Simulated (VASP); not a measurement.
# CeO2 in VASP: single point with PBE

Aim: the single point of CeO2 with PBE.

All numbers are computed with VASP 6.6.1; they aren't measurements. Logs are shortened: lines on timing, memory, paths and dates and some standing lists are left out, and cuts for length are marked.

### Step 1. The cell of the first run

The cell holds a slab with vacuum, 9 atoms: a = 3.864 Å, b = 3.864 Å, c = 24.887 Å, α = 90.00°, β = 90.00°, γ = 120.00°.

### Step 2. Single point, PBE

Contents of INCAR:

```
ALGO = Normal ; DIPOL = 0.5 0.5 0.500
EDIFF = 1E-6 ; ENCUT = 520
GGA = PE ; IDIPOL = 3
ISIF = 2 ; ISMEAR = 0
LASPH = T ; LCHARG = F
LDIPOL = T ; LREAL = F
LWAVE = F ; NBANDS = 46
NELM = 80 ; PREC = Accurate
SIGMA = 0.05
```

Contents of KPOINTS:

```
k-points
0
Gamma
  9 9 1
```

Contents of POSCAR:

```
CeO2
1.0
    3.8637242812      0.0000000000      0.0000000000
   -1.9318621406      3.3460833807      0.0000000000
    0.0000000000      0.0000000000     24.8867941631
O Ce
6 3
Direct
    0.0000000000      0.0000000000      0.3415466028
    0.3333333333      0.6666666667      0.4049279617
    0.6666666667      0.3333333333      0.4683093206
    0.0000000000      0.0000000000      0.5321847471
    0.3333333333      0.6666666667      0.5937929389
    0.6666666667      0.3333333333      0.6564995937
    0.6666666667      0.3333333333      0.3732372822
    0.3333333333      0.6666666667      0.4999309762
    0.0000000000      0.0000000000      0.6256818150
```

Potentials or basis: VASP PAW PBE potentials, release 64 (O, Ce).

The run is started by

```
$ cat potpaw_PBE.64/O/POTCAR potpaw_PBE.64/Ce/POTCAR > POTCAR
$ mpirun -np 1 vasp_std > vasp.out
```

OUTCAR:

```text
EDIFF = 1E-6
   ENCUT = 520
   GGA = PE
   ISIF = 2
   ISMEAR = 0
   LASPH = T
   LREAL = F
   NELM = 80
   PREC = Accurate

 ion  position               nearest neighbor table
   1  0.000  0.000  0.342-   7 2.37   7 2.37   7 2.37
   2  0.333  0.667  0.405-   8 2.36   7 2.37   7 2.37   7 2.37
   3  0.667  0.333  0.468-   8 2.37   8 2.37   8 2.37   7 2.37
   4  0.000  0.000  0.532-   9 2.33   8 2.37   8 2.37   8 2.37
   5  0.333  0.667  0.594-   8 2.34   9 2.37   9 2.37   9 2.37
   6  0.667  0.333  0.656-   9 2.36   9 2.36   9 2.36
   7  0.667  0.333  0.373-   1 2.37   1 2.37   1 2.37   2 2.37   2 2.37   2 2.37   3 2.37
   8  0.333  0.667  0.500-   5 2.34   2 2.36   3 2.37   3 2.37   3 2.37   4 2.37   4 2.37   4 2.37

   9  0.000  0.000  0.626-   4 2.33   6 2.36   6 2.36   6 2.36   5 2.37   5 2.37   5 2.37

  LATTYP: Found a hexagonal cell.
 ALAT       =     3.8637242812
 C/A-ratio  =     6.4411413320

  Lattice vectors:

 A1 = (   3.8637242812,   0.0000000000,   0.0000000000)
 A2 = (  -1.9318621406,   3.3460833807,   0.0000000000)
 A3 = (   0.0000000000,   0.0000000000,  24.8867941631)

Analysis of symmetry for initial positions (statically):
=====================================================================
 Subroutine PRICEL returns:
 Original cell was already a primitive cell.

 Routine SETGRP: Setting up the symmetry group for a
 hexagonal supercell.

 Subroutine GETGRP returns: Found  6 space group operations
 (whereof  6 operations were pure point group operations)
 out of a pool of 24 trial point group operations.

The static configuration has the point symmetry C_3v.

Analysis of symmetry for dynamics (positions and initial velocities):
=====================================================================
 Subroutine PRICEL returns:
 Original cell was already a primitive cell.

 Routine SETGRP: Setting up the symmetry group for a
 hexagonal supercell.

 Subroutine GETGRP returns: Found  6 space group operations
 (whereof  6 operations were pure point group operations)
 out of a pool of 24 trial point group operations.

The dynamic configuration has the point symmetry C_3v.

 Subroutine INISYM returns: Found  6 space group operations
 (whereof  6 operations are pure point group operations),
 and found     1 'primitive' translations

----------------------------------------------------------------------------------------

                                     Primitive cell

[... 106 lines left out ...]
   ISMEAR =     0;   SIGMA  =   0.05  broadening in eV -4-tet -1-fermi 0-gaus
   EFERMI_NEDOS =   21; number of points for ismear=-14 and -15
   IALGO  =     38    algorithm
   IMIX   =      4    mixing-type and parameters
     AMIX     =   0.40;   BMIX     =  1.00
     AMIX_MAG =   1.60;   BMIX_MAG =  1.00
  volume/ion in A,a.u.               =      35.75       241.25
  Fermi-wavevector in a.u.,A,eV,Ry     =   0.993913  1.878223 13.440693  0.987863
  Thomas-Fermi vector in A             =   2.125828
   LORBIT       =      0    0 simple, 1 ext, 2 COOP (PROOUT), +10 PAW based schemes
   GGA     = PE    functional components
   LHFCALC =     F    Hartree Fock is set to
   AEXX    =    0.0000 exact exchange contribution
   IVDW    =     0    specifies the selected vdW correction
   LEPSILON=     F    determine dielectric tensor
   LRPA    =     F    only Hartree local field effects (RPA)
 non-spin polarized calculation
 Gauss-broadening in eV      SIGMA  =   0.05
  energy-cutoff  :      520.00
  volume of cell :      321.75
 maximum number of plane-waves:      8721
 NGX is ok and might be reduce to    30
   NGX = 15   NGY = 15   NGZ = 93

 dipolmoment           0.000000      0.000000      0.001738 electrons x Angstroem

 number of electron      71.9999997 magnetization

 dipolmoment           0.000000      0.000000     -0.004816 electrons x Angstroem

 Free energy of the ion-electron system (eV)
  ---------------------------------------------------
  ext. energy  EPLUGINS =         0.00000000
  ---------------------------------------------------
  free energy    TOTEN  =       -77.60814661 eV

  energy without entropy =      -77.60814661  energy(sigma->0) =      -77.60814661

 E-fermi :  -1.7580     XC(G=0):  -4.8307

 val. band max:       -2.0044175579   @ k =   0.3333   0.0000   0.0000
 cond. band min:      -0.1920705692   @ k =   0.0000   0.0000   0.0000
 fundamental gap:      1.8123469887
 Fermi energy:        -1.7580161277

 k-point     1 :       0.0000    0.0000    0.0000
  band No.  band energies     occupation
      1     -34.5402      2.00000
      2     -34.4831      2.00000
      3     -34.3914      2.00000
      4     -20.1173      2.00000
      5     -19.2960      2.00000
      6     -18.0410      2.00000
[... 577 lines left out ...]
     45       0.0779      0.00000
     46       0.0977      0.00000

------------------------ aborting loop because EDIFF is reached ----------------------------------------

 vacuum level on the upper side and lower side of the slab       (xc-potential included)        -0.334        -0.270

  FORCE on cell =-STRESS in cart. coord.  units (eV):
  Direction    XX          YY          ZZ          XY          YZ          ZX
  --------------------------------------------------------------------------------------
  -------------------------------------------------------------------------------------
  Total       -5.8989873     -5.8989873     -0.6075302      0.0000000      0.0000000      0.0000000
  in kB      -29.3748869    -29.3748869     -3.0252872      0.0000000      0.0000000      0.0000000
  external PRESSURE =     -20.5916870 kB  Pullay stress =       0.0000000 kB

 VOLUME and BASIS-vectors are now :
 -----------------------------------------------------------------------------
  energy-cutoff  :      520.00
  volume of cell :      321.75
      direct lattice vectors                 reciprocal lattice vectors
     3.863724281  0.000000000  0.000000000     0.258817640  0.149428434  0.000000000
    -1.931862141  3.346083381  0.000000000     0.000000000  0.298856868  0.000000000
     0.000000000  0.000000000 24.886794163     0.000000000  0.000000000  0.040181953

 POSITION                                       TOTAL-FORCE (eV/Angst)
 -----------------------------------------------------------------------------------
      0.00000      0.00000      8.50000        -0.000000      0.000000      0.132278
     -0.00000      2.23072     10.07736        -0.000000     -0.000000      0.054569
      1.93186      1.11536     11.65472         0.000000     -0.000000     -0.195965
      0.00000      0.00000     13.24437        -0.000000      0.000000     -0.003818
     -0.00000      2.23072     14.77760         0.000000      0.000000      0.005137
      1.93186      1.11536     16.33817        -0.000000      0.000000     -0.000279
      1.93186      1.11536      9.28868        -0.000000      0.000000     -0.010428
     -0.00000      2.23072     12.44168         0.000000      0.000000      0.003254
      0.00000      0.00000     15.57121        -0.000000      0.000000      0.015252
 -----------------------------------------------------------------------------------
    total drift:                               -0.000000     -0.000000     -0.000984

  FREE ENERGIE OF THE ION-ELECTRON SYSTEM (eV)
  ---------------------------------------------------
  free  energy   TOTEN  =       -77.6081466087 eV

  energy  without entropy=      -77.6081466087  energy(sigma->0) =      -77.60814661

 vacuum level on the upper side and lower side of the slab         4.040         4.106
```

Run time: 23 min. Hardware: 1 thread of Intel Xeon Platinum 8259CL at 2.50GHz (Skylake/Cascade Lake), shared host; peak memory 0.51 GiB.

Results:

* Free energy: -77.6081 eV
* Largest force: 0.196 eV/Å
* Band gap on the k mesh: 1.81 eV, indirect (least direct gap 1.87 eV)

Forces in eV/Å, atoms in the order of the input:
```
O    0.000  0.000  0.132
O    0.000  0.000  0.055
O    0.000  0.000 -0.196
O    0.000  0.000 -0.004
O    0.000  0.000  0.005
O    0.000  0.000  0.000
Ce   0.000  0.000 -0.010
Ce   0.000  0.000  0.003
Ce   0.000  0.000  0.015
```

Caveat: spin-orbit coupling is left out, which moves the levels of the heavy elements; without U or exact exchange the f levels are misplaced, which can shift volumes. Spin polarisation is off, so any magnetic state and its effect on volume and gap are missing.
